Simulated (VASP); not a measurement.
# SF₄: dipole of a molecule

SF₄, molecule in box, 5 atoms in the cell. PBE; PAW potentials F, S (PBE set).

Vacuum between images (Å): 15; Starting geometry: molecule relaxed first with the same functional.

## Input

INCAR:
```
SYSTEM = SF4
PREC     = Accurate       ! precision mode
ENCUT    = 725            ! plane-wave cutoff, eV
EDIFF    = 1E-7           ! SCF threshold, eV
ISMEAR   = 0              ! smearing method
SIGMA    = 0.01           ! smearing width, eV
LREAL    = .FALSE.        ! projectors in reciprocal space
LASPH    = .TRUE.         ! aspherical terms in the spheres
ALGO     = Normal         ! electronic algorithm
NELM     = 120            ! most SCF steps
LWAVE    = .FALSE.        ! write WAVECAR
LCHARG   = .FALSE.        ! write CHGCAR
GGA      = PE             ! functional
ISYM     = 0            
IDIPOL   = 4            
DIPOL    = 0.5 0.5 0.5  
LDIPOL   = .TRUE.       
LVHAR    = .TRUE.        
```

KPOINTS:
```
Automatic mesh
0
Gamma
  1 1 1
  0 0 0
```

POSCAR:
```
SF4
1.0
   18.0500000000      0.0000000000      0.0000000000
    0.0000000000     18.0500000000      0.0000000000
    0.0000000000      0.0000000000     18.0500000000
F S
4 1
Direct
    0.4653972357      0.4692393232      0.5578565193
    0.5845027140      0.4545252034      0.5187836241
    0.4154972860      0.4764380501      0.4421434807
    0.5196160826      0.5454747966      0.4600559830
    0.5007000136      0.4615728094      0.4778025776
```

Commands:
```
cat potpaw_PBE.64/F/POTCAR potpaw_PBE.64/S/POTCAR > POTCAR
mpirun -np 4 vasp_gam > vasp.out
```

## Result

- Dipole moment (D): 0.70
- HOMO under the vacuum level (eV): 8.57
- HOMO-LUMO gap (eV): 5.01

VASP 6.6.1 took 298 s on 4 cores (AMD EPYC 7R13 (Zen 3)), a shared host.
